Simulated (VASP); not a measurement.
Here is the system:

```
CELL_PARAMETERS angstrom
      3.54025     0.00000     0.00000
      0.00000     3.54025     0.00000
      0.00000     0.00000     3.54025
ATOMIC_POSITIONS crystal
  Fe 0.00000 0.00000 0.00000
  Ni 0.00000 0.50000 0.50000
  Ni 0.50000 0.00000 0.50000
  Ni 0.50000 0.50000 0.00000
```
Starting moments (μB, in the order of the record's atoms Fe Ni Ni Ni): 2.9 0.6 0.6 0.6.

Level of theory: PBE GGA, VASP's PBE PAW potentials (set 64) (plane waves; VASP). Numerical set-up: 480 eV cut-off, 12×12×12 Γ-centred mesh, first-order Methfessel-Paxton smearing of 0.10 eV, potentials Fe Ni.

Each row applies one change to this cell, which was relaxed at other settings and keeps the small stress of the first row; at a fixed cut-off the stress holds a Pulay part, so it need not integrate to ΔE exactly. Stress is in GPa, positive when the cell is compressed.

```csv
change,ΔE (meV/atom),σxx,σyy,σzz,"largest shear component, with its sign (GPa)",largest force (eV/Å),moment (μB)
none,0.0,0.42,0.42,0.42,0.00,0.000,4.79
biaxial strain of +0.5 % in the xy plane,0.4,-1.71,-1.71,-1.13,0.00,0.000,4.79
biaxial strain of -0.5 % in the xy plane,1.1,2.63,2.63,1.99,0.00,0.000,4.78
biaxial strain of +1.0 % in the xy plane,2.3,-3.70,-3.70,-2.57,0.00,0.000,4.80
biaxial strain of -1.0 % in the xy plane,3.7,5.00,5.00,3.67,0.00,0.000,4.77
biaxial strain of +1.5 % in the xy plane,5.6,-5.56,-5.56,-3.94,0.00,0.000,4.80
biaxial strain of -1.5 % in the xy plane,8.0,7.51,7.51,5.41,0.00,0.000,4.76
biaxial strain of +2.0 % in the xy plane,10.1,-7.33,-7.33,-5.26,0.00,0.000,4.81
biaxial strain of -2.0 % in the xy plane,14.0,10.16,10.16,7.23,0.00,0.000,4.75
biaxial strain of +2.5 % in the xy plane,15.9,-8.99,-8.99,-6.52,0.00,0.000,4.82
biaxial strain of -2.5 % in the xy plane,21.9,12.96,12.96,9.14,0.00,0.000,4.74
biaxial strain of +3.0 % in the xy plane,22.8,-10.53,-10.53,-7.70,0.00,0.000,4.84
biaxial strain of -3.0 % in the xy plane,31.6,15.92,15.92,11.15,0.00,0.000,4.72
```

Failed runs are left out, and for metals the shear rows, which the mesh's noise covers.

The compound is Ni3Fe in the L1_2 structure. The spin order is the one that the start imposed; others were not tried in this run.
